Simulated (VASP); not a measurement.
Method: PBE GGA, VASP's PBE PAW potentials (set 64) (plane waves; VASP).

VASP input:

KPOINTS:
```
Automatic mesh
0
Gamma
1 1 1
0 0 0
```

**INCAR**
```
SYSTEM=Ga31MgAs32
PREC=Normal; ENCUT=400; LREAL=Auto
LASPH=.TRUE.; ISYM=0; NELECT=257.0
EDIFF=1E-5; NELM=100; NELMIN=4
ALGO=Fast; LMAXMIX=4
ISMEAR=0; SIGMA=0.05
GGA=PE
ISPIN=2; MAGMOM=64*0.0156; NUPDOWN=1
IBRION=2; NSW=60; ISIF=2
EDIFFG=-0.03
LWAVE=.TRUE.; LCHARG=.FALSE.; LORBIT=10
```

POSCAR:
```
Ga31MgAs32
1
   11.5222104216     0.0000000000     0.0000000000
    0.0000000000    11.5222104216    -0.0000000000
   -0.0000000000    -0.0000000000    11.5222104216
Ga As Mg
31 32 1
Direct
  0.5000000000   0.0000000000   0.0000000000
  0.7500000000   0.2500000000   0.0000000000
  0.7500000000   0.0000000000   0.2500000000
  0.0000000000   0.0000000000   0.0000000000
  0.2500000000   0.2500000000   0.0000000000
  0.5000000000   0.5000000000   0.0000000000
  0.7500000000   0.7500000000   0.0000000000
  0.2500000000   0.0000000000   0.2500000000
  0.5000000000   0.2500000000   0.2500000000
  0.7500000000   0.5000000000   0.2500000000
  0.5000000000   0.0000000000   0.5000000000
  0.7500000000   0.2500000000   0.5000000000
  0.7500000000   0.0000000000   0.7500000000
  0.0000000000   0.5000000000   0.0000000000
  0.2500000000   0.7500000000   0.0000000000
  0.0000000000   0.2500000000   0.2500000000
  0.2500000000   0.5000000000   0.2500000000
  0.5000000000   0.7500000000   0.2500000000
  0.0000000000   0.0000000000   0.5000000000
  0.2500000000   0.2500000000   0.5000000000
  0.7500000000   0.7500000000   0.5000000000
  0.2500000000   0.0000000000   0.7500000000
  0.5000000000   0.2500000000   0.7500000000
  0.7500000000   0.5000000000   0.7500000000
  0.0000000000   0.7500000000   0.2500000000
  0.0000000000   0.5000000000   0.5000000000
  0.2500000000   0.7500000000   0.5000000000
  0.0000000000   0.2500000000   0.7500000000
  0.2500000000   0.5000000000   0.7500000000
  0.5000000000   0.7500000000   0.7500000000
  0.0000000000   0.7500000000   0.7500000000
  0.6250000000   0.1250000000   0.1250000000
  0.8750000000   0.3750000000   0.1250000000
  0.8750000000   0.1250000000   0.3750000000
  0.1250000000   0.1250000000   0.1250000000
  0.3750000000   0.3750000000   0.1250000000
  0.6250000000   0.6250000000   0.1250000000
  0.8750000000   0.8750000000   0.1250000000
  0.3750000000   0.1250000000   0.3750000000
  0.6254130000   0.3791350000   0.3785160000
  0.8750000000   0.6250000000   0.3750000000
  0.6250000000   0.1250000000   0.6250000000
  0.8750000000   0.3750000000   0.6250000000
  0.8750000000   0.1250000000   0.8750000000
  0.1250000000   0.6250000000   0.1250000000
  0.3750000000   0.8750000000   0.1250000000
  0.1250000000   0.3750000000   0.3750000000
  0.3759360000   0.6266890000   0.3753570000
  0.6250000000   0.8750000000   0.3750000000
  0.1250000000   0.1250000000   0.6250000000
  0.3760740000   0.3791450000   0.6264650000
  0.6228940000   0.6213760000   0.6265390000
  0.8750000000   0.8750000000   0.6250000000
  0.3750000000   0.1250000000   0.8750000000
  0.6250000000   0.3750000000   0.8750000000
  0.8750000000   0.6250000000   0.8750000000
  0.1250000000   0.8750000000   0.3750000000
  0.1250000000   0.6250000000   0.6250000000
  0.3750000000   0.8750000000   0.6250000000
  0.1250000000   0.3750000000   0.8750000000
  0.3750000000   0.6250000000   0.8750000000
  0.6250000000   0.8750000000   0.8750000000
  0.1250000000   0.8750000000   0.8750000000
  0.4995300000   0.4975620000   0.5034130000
```

POTCAR, in this order: Ga As Mg (PBE.64 set). Program: vasp_gam.

The resulting files:

OSZICAR:
```
       N       E                     dE             d eps       ncg     rms          rms(c)
DAV:   1     0.155044406871E+04    0.15504E+04   -0.92872E+04   648   0.112E+03
DAV:   2    -0.635108375742E+02   -0.16140E+04   -0.15274E+04   838   0.201E+02
DAV:   3    -0.253252708841E+03   -0.18974E+03   -0.18563E+03   768   0.719E+01
DAV:   4    -0.259117413597E+03   -0.58647E+01   -0.58087E+01   744   0.133E+01
DAV:   5    -0.259257655986E+03   -0.14024E+00   -0.13952E+00   784   0.200E+00    0.209E+01
RMM:   6    -0.253246812629E+03    0.60108E+01   -0.88906E+00   648   0.407E+00    0.122E+01
RMM:   7    -0.252495065069E+03    0.75175E+00   -0.12339E+01   648   0.468E+00    0.324E+00
RMM:   8    -0.252353787786E+03    0.14128E+00   -0.89560E-01   648   0.198E+00    0.179E+00
RMM:   9    -0.252372131166E+03   -0.18343E-01   -0.45252E-01   648   0.104E+00    0.646E-01
RMM:  10    -0.252353631727E+03    0.18499E-01   -0.77179E-02   656   0.458E-01    0.221E-01
RMM:  11    -0.252358873140E+03   -0.52414E-02   -0.21077E-02   657   0.230E-01    0.178E-01
RMM:  12    -0.252357983805E+03    0.88934E-03   -0.48015E-03   648   0.120E-01    0.336E-02
RMM:  13    -0.252358165562E+03   -0.18176E-03   -0.18085E-03   650   0.596E-02    0.511E-02
RMM:  14    -0.252358128558E+03    0.37004E-04   -0.21595E-04   664   0.272E-02    0.247E-02
RMM:  15    -0.252358120080E+03    0.84777E-05   -0.14497E-04   650   0.174E-02    0.544E-03
RMM:  16    -0.252358123467E+03   -0.33868E-05   -0.28303E-05   436   0.796E-03
   1 F= -.25235812E+03 E0= -.25235728E+03  d E =-.252358E+03  mag=     1.0000
       N       E                     dE             d eps       ncg     rms          rms(c)
DAV:   1    -0.252552013430E+03   -0.19389E+00   -0.75695E+00   704   0.422E+00    0.875E-01
RMM:   2    -0.252584690660E+03   -0.32677E-01   -0.41884E-01   648   0.987E-01    0.273E-01
RMM:   3    -0.252587512664E+03   -0.28220E-02   -0.54043E-02   660   0.369E-01    0.176E-01
RMM:   4    -0.252587169576E+03    0.34309E-03   -0.12844E-02   650   0.160E-01    0.673E-02
RMM:   5    -0.252587421902E+03   -0.25233E-03   -0.25070E-03   699   0.715E-02    0.496E-02
RMM:   6    -0.252587439278E+03   -0.17376E-04   -0.30424E-04   638   0.279E-02    0.333E-02
RMM:   7    -0.252587454921E+03   -0.15644E-04   -0.12150E-04   607   0.176E-02    0.914E-03
RMM:   8    -0.252587453609E+03    0.13123E-05   -0.25247E-05   432   0.820E-03
   2 F= -.25258745E+03 E0= -.25258676E+03  d E =-.229330E+00  mag=     1.0000
       N       E                     dE             d eps       ncg     rms          rms(c)
DAV:   1    -0.252606361189E+03   -0.18906E-01   -0.17125E+00   684   0.206E+00    0.394E-01
RMM:   2    -0.252613676423E+03   -0.73152E-02   -0.94149E-02   648   0.484E-01    0.130E-01
RMM:   3    -0.252614347070E+03   -0.67065E-03   -0.12388E-02   660   0.181E-01    0.812E-02
RMM:   4    -0.252614301713E+03    0.45357E-04   -0.27848E-03   650   0.766E-02    0.338E-02
RMM:   5    -0.252614357257E+03   -0.55544E-04   -0.54798E-04   687   0.346E-02    0.242E-02
RMM:   6    -0.252614362077E+03   -0.48202E-05   -0.67524E-05   486   0.137E-02
   3 F= -.25261436E+03 E0= -.25261364E+03  d E =-.256239E+00  mag=     1.0000
       N       E                     dE             d eps       ncg     rms          rms(c)
DAV:   1    -0.252630119962E+03   -0.15763E-01   -0.60909E-01   676   0.141E+00    0.269E-01
RMM:   2    -0.252633061473E+03   -0.29415E-02   -0.40132E-02   648   0.351E-01    0.842E-02
RMM:   3    -0.252633510915E+03   -0.44944E-03   -0.61350E-03   662   0.140E-01    0.532E-02
RMM:   4    -0.252633533424E+03   -0.22509E-04   -0.10394E-03   653   0.570E-02    0.248E-02
RMM:   5    -0.252633556120E+03   -0.22697E-04   -0.24714E-04   693   0.266E-02    0.136E-02
RMM:   6    -0.252633558641E+03   -0.25201E-05   -0.32193E-05   457   0.105E-02
   4 F= -.25263356E+03 E0= -.25263286E+03  d E =-.191966E-01  mag=     1.0000
       N       E                     dE             d eps       ncg     rms          rms(c)
DAV:   1    -0.252635434235E+03   -0.18781E-02   -0.18600E-01   732   0.779E-01    0.149E-01
RMM:   2    -0.252636325429E+03   -0.89119E-03   -0.12254E-02   648   0.193E-01    0.464E-02
RMM:   3    -0.252636464358E+03   -0.13893E-03   -0.19050E-03   662   0.779E-02    0.292E-02
RMM:   4    -0.252636472933E+03   -0.85756E-05   -0.32326E-04   653   0.317E-02    0.138E-02
RMM:   5    -0.252636480094E+03   -0.71604E-05   -0.75934E-05   548   0.149E-02
   5 F= -.25263648E+03 E0= -.25263579E+03  d E =-.221180E-01  mag=     1.0000
       N       E                     dE             d eps       ncg     rms          rms(c)
DAV:   1    -0.252641790959E+03   -0.53180E-02   -0.12958E-01   650   0.651E-01    0.113E-01
RMM:   2    -0.252642317109E+03   -0.52615E-03   -0.67168E-03   648   0.147E-01    0.404E-02
RMM:   3    -0.252642412687E+03   -0.95578E-04   -0.10373E-03   674   0.598E-02    0.254E-02
RMM:   4    -0.252642412965E+03   -0.27732E-06   -0.15410E-04   644   0.235E-02    0.966E-03
RMM:   5    -0.252642417358E+03   -0.43935E-05   -0.38773E-05   475   0.112E-02
   6 F= -.25264242E+03 E0= -.25264172E+03  d E =-.593726E-02  mag=     1.0000
       N       E                     dE             d eps       ncg     rms          rms(c)
DAV:   1    -0.252644458550E+03   -0.20456E-02   -0.48726E-01   680   0.126E+00    0.217E-01
RMM:   2    -0.252646459144E+03   -0.20006E-02   -0.25466E-02   648   0.286E-01    0.780E-02
RMM:   3    -0.252646826521E+03   -0.36738E-03   -0.39461E-03   674   0.116E-01    0.499E-02
RMM:   4    -0.252646826494E+03    0.27103E-07   -0.57997E-04   650   0.456E-02    0.198E-02
RMM:   5    -0.252646842774E+03   -0.16280E-04   -0.15299E-04   634   0.220E-02    0.970E-03
RMM:   6    -0.252646844870E+03   -0.20956E-05   -0.29105E-05   446   0.941E-03
   7 F= -.25264684E+03 E0= -.25264614E+03  d E =-.103648E-01  mag=     1.0000
       N       E                     dE             d eps       ncg     rms          rms(c)
DAV:   1    -0.252649444645E+03   -0.26019E-02   -0.16914E-01   672   0.769E-01    0.133E-01
RMM:   2    -0.252650110660E+03   -0.66601E-03   -0.83441E-03   648   0.170E-01    0.473E-02
RMM:   3    -0.252650226884E+03   -0.11622E-03   -0.13326E-03   676   0.689E-02    0.289E-02
RMM:   4    -0.252650233618E+03   -0.67345E-05   -0.20150E-04   648   0.272E-02    0.116E-02
RMM:   5    -0.252650238144E+03   -0.45254E-05   -0.43863E-05   475   0.126E-02
   8 F= -.25265024E+03 E0= -.25264954E+03  d E =-.339327E-02  mag=     1.0000
       N       E                     dE             d eps       ncg     rms          rms(c)
DAV:   1    -0.252650370705E+03   -0.13709E-03   -0.24469E-02   720   0.292E-01    0.499E-02
RMM:   2    -0.252650471601E+03   -0.10090E-03   -0.12296E-03   648   0.653E-02    0.184E-02
RMM:   3    -0.252650490902E+03   -0.19301E-04   -0.20506E-04   667   0.267E-02    0.118E-02
RMM:   4    -0.252650492179E+03   -0.12765E-05   -0.29543E-05   440   0.105E-02
   9 F= -.25265049E+03 E0= -.25264979E+03  d E =-.364731E-02  mag=     1.0000
       N       E                     dE             d eps       ncg     rms          rms(c)
DAV:   1    -0.252651377457E+03   -0.88656E-03   -0.54388E-02   680   0.435E-01    0.797E-02
RMM:   2    -0.252651651543E+03   -0.27409E-03   -0.35169E-03   648   0.108E-01    0.275E-02
RMM:   3    -0.252651706769E+03   -0.55226E-04   -0.59798E-04   679   0.441E-02    0.181E-02
RMM:   4    -0.252651706185E+03    0.58395E-06   -0.76272E-05   605   0.169E-02
  10 F= -.25265171E+03 E0= -.25265100E+03  d E =-.121401E-02  mag=     1.0000
```

**OUTCAR**
```
------------------------ aborting loop because EDIFF is reached ----------------------------------------
  FORCE on cell =-STRESS in cart. coord.  units (eV):
  Direction    XX          YY          ZZ          XY          YZ          ZX
  --------------------------------------------------------------------------------------
  Total       26.4534737     26.4009820     26.4313981      0.0182779     -0.0233667     -0.0116278
  in kB       27.7067691     27.6517905     27.6836476      0.0191439     -0.0244737     -0.0121786
  external PRESSURE =      27.6807357 kB  Pullay stress =       0.0000000 kB
  volume of cell :     1529.70
      direct lattice vectors                 reciprocal lattice vectors
    11.522210422  0.000000000  0.000000000     0.086788903  0.000000000  0.000000000
     0.000000000 11.522210422  0.000000000     0.000000000  0.086788903  0.000000000
     0.000000000  0.000000000 11.522210422     0.000000000  0.000000000  0.086788903
  FREE ENERGIE OF THE ION-ELECTRON SYSTEM (eV)
  ---------------------------------------------------
  free  energy   TOTEN  =      -252.6517061855 eV

  energy  without entropy=     -252.6502859198  energy(sigma->0) =     -252.65099605

 total charge

# of ion       s       p       d       tot
------------------------------------------
    1        1.074   1.167   0.131   2.371
    2        1.075   1.141   0.126   2.342
    3        1.075   1.141   0.126   2.342
    4        1.079   1.135   0.125   2.339
    5        1.075   1.141   0.126   2.342
    6        1.080   1.140   0.126   2.346
    7        1.075   1.141   0.126   2.342
    8        1.075   1.141   0.126   2.342
    9        1.074   1.150   0.129   2.353
   10        1.074   1.150   0.129   2.353
   11        1.080   1.141   0.126   2.347
   12        1.074   1.149   0.129   2.352
   13        1.075   1.141   0.126   2.342
   14        1.074   1.167   0.131   2.371
   15        1.075   1.141   0.126   2.342
   16        1.075   1.141   0.126   2.342
   17        1.074   1.150   0.129   2.353
   18        1.074   1.149   0.129   2.353
   19        1.074   1.167   0.131   2.371
   20        1.074   1.149   0.129   2.353
   21        1.074   1.149   0.129   2.352
   22        1.075   1.141   0.126   2.342
   23        1.074   1.149   0.129   2.352
   24        1.074   1.149   0.129   2.352
   25        1.075   1.141   0.126   2.342
   26        1.080   1.141   0.126   2.346
   27        1.074   1.149   0.129   2.352
   28        1.075   1.141   0.126   2.341
   29        1.074   1.149   0.129   2.352
   30        1.074   1.148   0.129   2.351
   31        1.075   1.141   0.126   2.342
   32        1.207   1.601   0.025   2.832
   33        1.207   1.601   0.025   2.832
   34        1.207   1.600   0.024   2.832
   35        1.210   1.595   0.024   2.829
   36        1.210   1.592   0.024   2.826
   37        1.210   1.592   0.024   2.825
   38        1.210   1.595   0.024   2.829
   39        1.210   1.592   0.024   2.826
   40        1.203   1.640   0.021   2.864
   41        1.210   1.592   0.024   2.826
   42        1.210   1.591   0.024   2.825
   43        1.210   1.591   0.024   2.825
   44        1.210   1.595   0.024   2.829
   45        1.207   1.600   0.024   2.832
   46        1.207   1.600   0.024   2.832
   47        1.210   1.592   0.024   2.826
   48        1.203   1.640   0.021   2.864
   49        1.210   1.592   0.024   2.826
   50        1.207   1.600   0.024   2.832
   51        1.203   1.640   0.021   2.863
   52        1.203   1.639   0.021   2.863
   53        1.207   1.601   0.025   2.832
   54        1.207   1.600   0.024   2.832
   55        1.210   1.591   0.024   2.825
   56        1.207   1.600   0.024   2.832
   57        1.207   1.600   0.024   2.832
   58        1.210   1.591   0.024   2.825
   59        1.210   1.591   0.024   2.825
   60        1.207   1.600   0.024   2.832
   61        1.210   1.591   0.024   2.825
   62        1.207   1.600   0.024   2.832
   63        1.210   1.595   0.024   2.829
   64        0.186   0.165   0.032   0.383
--------------------------------------------------
tot         72.173  86.945   4.747 163.865

 magnetization (x)

# of ion       s       p       d       tot
------------------------------------------
    1        0.007   0.000  -0.000   0.007
    2        0.015   0.001  -0.000   0.016
    3        0.015   0.001  -0.000   0.016
    4        0.022   0.002  -0.000   0.023
    5        0.015   0.001  -0.000   0.016
    6        0.022   0.002  -0.000   0.023
    7        0.015   0.001  -0.000   0.016
    8        0.015   0.001  -0.000   0.016
    9        0.014   0.001  -0.000   0.015
   10        0.014   0.001  -0.000   0.015
   11        0.022   0.002  -0.000   0.023
   12        0.014   0.001  -0.000   0.015
   13        0.015   0.001  -0.000   0.016
   14        0.007   0.000  -0.000   0.007
   15        0.015   0.001  -0.000   0.016
   16        0.015   0.001  -0.000   0.016
   17        0.014   0.001  -0.000   0.015
...
```
(Selected blocks of OUTCAR.)

**CONTCAR**
```
Ga31MgAs32
   1.00000000000000
    11.5222104216000005    0.0000000000000000    0.0000000000000000
     0.0000000000000000   11.5222104216000005    0.0000000000000000
     0.0000000000000000    0.0000000000000000   11.5222104216000005
  Ga              As              Mg
    31    32     1
Direct
     0.5000026186359110    0.0001996467281891    0.0003161610048104
     0.7494838210887126    0.2503527903614101    0.9995525172683791
     0.7494714389758581    0.9992053268820865    0.2507582898948791
     0.0000055416127562    0.0000065105739546    0.9999942558380538
     0.2507382514482276    0.2506056248050363    0.0010322925590895
     0.4999844921297918    0.4999610365228414    0.0002245152584191
     0.7494013453029329    0.7494703514481809    0.0007642659746817
     0.2506821467199052    0.0010671741469711    0.2507273118074897
     0.5029927936733298    0.2497865327620208    0.2498117463922436
     0.7505638098690327    0.4973099237603377    0.2496781575527370
     0.5000007415750605    0.0000938246206494    0.5000000012375913
     0.7505486701495523    0.2496076335034896    0.4971997170698373
     0.7493718059575433    0.0008438146789788    0.7493930302190885
     0.9998893011725158    0.5000040634755964    0.0004615868614309
     0.2504585441004482    0.7496362688945918    0.9995606772949884
     0.0009089585748751    0.2506619378417707    0.2506953914408740
     0.2496191226852483    0.5029676213743198    0.2496117865485810
     0.4972598563088161    0.7506022298366823    0.2495351629186800
     0.9998105346378606    0.9999645731918654    0.5000601671628915
     0.2494912396842504    0.2495718991583464    0.5029346964723996
     0.7503639272994476    0.7503694222044879    0.5029827423483330
     0.2506112612100787    0.9992454964498331    0.7494626617360265
     0.4971300395580396    0.2495151694186342    0.7506236036063251
     0.7507293571563747    0.5025926225748197    0.7509401459106241
     0.9992924318284593    0.7496024054975131    0.2507263615740806
     0.0000819672408797    0.4999870381481170    0.4999924944920759
     0.2495156471497359    0.7506400460295090    0.4971811482837988
     0.9993583085581106    0.2504496093631360    0.7494938122476879
     0.2489868912155407    0.4974929911941562    0.7510951064771132
     0.5028029723364038    0.7506575977086722    0.7507928673529862
     0.0006459266053338    0.7496007805489490    0.7493440526351186
     0.6252254931009472    0.1240810277842458    0.1243269872820467
     0.8758948090121903    0.3747457923019619    0.1242600905165915
     0.8760239085556882    0.1240973584476818    0.3747979299652914
     0.1251946287861151    0.1251961577245122    0.1252169540097150
     0.3753438503629081    0.3753130127878612    0.1259796622883266
     0.6247774016009854    0.6247561277350369    0.1258239417332045
     0.8748428986931056    0.8748616071355043    0.1252150559309939
     0.3753728296193924    0.1260126445706113    0.3754242258680645
     0.6287600939333475    0.3716038637094282    0.3715829736509085
     0.8742904959378776    0.6247998217116728    0.3753603847238778
     0.6246997005385115    0.1258610670973679    0.6247134592366856
     0.8743432036247822    0.3752587927097573    0.6248076174900050
     0.8748186482739831    0.1251617538422744    0.8748651214212042
     0.1240317743059354    0.6253065284362480    0.1242349944769185
     0.3747504706065787    0.8761205126563720    0.1242172940106681
     0.1258956793042631    0.3753363778844542    0.3753161179746340
     0.3713668728513319    0.6287963992119932    0.3713307727697318
     0.6247336747542499    0.8742422853261383    0.3753750799969539
     0.1239814262761203    0.1239097151930193    0.6252277235856971
     0.3707735301828306    0.3712624549338008    0.6293281461042788
     0.6288497419977892    0.6286718128336141    0.6291499309060210
     0.8758157327869317    0.8760002718806473    0.6252450836594965
     0.3747638501315768    0.1239934741787568    0.8761494734906263
     0.6247470336309970    0.3751516310628403    0.8744647319380507
     0.8761323337785829    0.6253082381962736    0.8761426759997157
     0.1240458418902898    0.8761685712004524    0.3747965172769926
     0.1256900783323192    0.6248536996384235    0.6247460346659000
     0.3753364134246809    0.8742818168500369    0.6247653120488511
     0.1238197366325245    0.3746938559645689    0.8764407727344302
     0.3752162281847617    0.6248441388576296    0.8745012036823991
     0.6252465612698132    0.8762116201653174    0.8761530251583182
     0.1251618378686910    0.8748541344823164    0.8748508439305541
     0.4996964552888753    0.5000784697840329    0.5005331340315361
```

OUTCAR:
```
 val. band max:        2.5467400405   @ k =   0.0000   0.0000   0.0000

 cond. band min:       2.5766203444   @ k =   0.0000   0.0000   0.0000


 Fermi energy:         2.8154925597

 spin component 1

 k-point     1 :       0.0000    0.0000    0.0000
  band No.  band energies     occupation
      1      -9.9620      1.00000
      2      -9.1871      1.00000
      3      -9.1869      1.00000
      4      -9.1624      1.00000
      5      -9.1617      1.00000
      6      -9.1607      1.00000
      7      -9.0524      1.00000
      8      -8.5790      1.00000
      9      -8.5786      1.00000
     10      -8.5645      1.00000
     11      -8.5638      1.00000
     12      -8.5629      1.00000
     13      -8.5612      1.00000
     14      -8.5605      1.00000
     15      -8.5594      1.00000
     16      -8.5452      1.00000
     17      -8.5444      1.00000
     18      -8.5435      1.00000
     19      -8.5260      1.00000
     20      -8.4139      1.00000
     21      -8.4121      1.00000
     22      -8.4102      1.00000
     23      -8.0861      1.00000
     24      -7.8257      1.00000
     25      -7.8251      1.00000
     26      -7.8240      1.00000
     27      -7.7817      1.00000
     28      -7.7811      1.00000
     29      -7.7800      1.00000
     30      -7.6581      1.00000
     31      -7.6553      1.00000
     32      -7.6534      1.00000
     33      -4.2375      1.00000
     34      -4.2372      1.00000
     35      -4.2271      1.00000
     36      -4.0746      1.00000
     37      -4.0742      1.00000
     38      -4.0616      1.00000
     39      -4.0614      1.00000
     40      -4.0609      1.00000
     41      -4.0103      1.00000
     42      -3.9982      1.00000
     43      -3.9973      1.00000
     44      -3.9969      1.00000
     45      -3.6405      1.00000
     46      -3.1675      1.00000
     47      -3.1672      1.00000
     48      -3.1667      1.00000
     49      -3.1571      1.00000
...
```

The cell is charged, with a uniform compensating background. The supercell is sampled at Γ alone, which is coarse: total energies, pressure and levels can be off, energies of defects by several tenths of an eV.

The cell is a supercell with a defect, built from GaAs (zinc blende): Mg_Ga, charge -2. Mg on a Ga site is a single acceptor, so only one of the two extra electrons fills the valence band. The other sits in the conduction band, spread over the whole cell, as the small, even site moments show. This is therefore not a localised -2 state of the defect. The "val. band max" in OUTCAR is the level of that conduction electron, and its distance to the "cond. band min" is not the gap of GaAs.
